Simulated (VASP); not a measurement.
Wanted: the native input for a VASP 6.6.1 run.

```
Task                   : single point
Functional             : PBE
Potentials or basis    : VASP PAW PBE potentials, release 64 (Au, In_d)
Cutoff                 : 520 eV
k mesh                 : 9 × 9 × 9
Occupations            : fermi-dirac, width 0.0121 eV
Spin                   : no spin polarisation
Dipole correction      : no
Further INCAR settings : ALGO = Normal; EDIFF = 1e-06; NBANDS = 26
```

The structure of In2Au lies in POSCAR:

```
In2Au
1.0
    0.0000000000      3.3487695611      3.3487695611
    3.3487695611      0.0000000000      3.3487695611
    3.3487695611      3.3487695611      0.0000000000
Au In
1 2
Direct
    0.0000000000      0.0000000000      0.0000000000
    0.2500000000      0.2500000000      0.2500000000
    0.7500000000      0.7500000000      0.7500000000
```

The cell was built by a generator and needn't be a form met in nature.

One way to write it, as run:

INCAR

```
SYSTEM = In2Au
  ALGO = Normal
  EDIFF = 1E-6
  ENCUT = 520
  GGA = PE
  ISIF = 2
  ISMEAR = -1
  LASPH = .TRUE.
  LCHARG = .FALSE.
  LREAL = .FALSE.
  LWAVE = .FALSE.
  NBANDS = 26
  NELM = 100
  PREC = Accurate
  SIGMA = 0.0121
```

KPOINTS

```
k-points
0
G
  9 9 9
  0 0 0
```

Potentials or basis: VASP PAW PBE potentials, release 64 (Au, In_d).

Launch:

```console
$ cat potpaw_PBE.64/Au/POTCAR potpaw_PBE.64/In_d/POTCAR > POTCAR
$ mpirun -np 1 vasp_std > vasp.out
```

Results of the run:

```yaml
Pressure: -0.1 GPa
Band_gap_on_the_k_mesh: none (metal or under the smearing width)
```

It took 74 s on 1 thread of Intel(R) Xeon(R) Platinum 8488C (Sapphire Rapids) (shared host), peak memory 0.24 GiB.
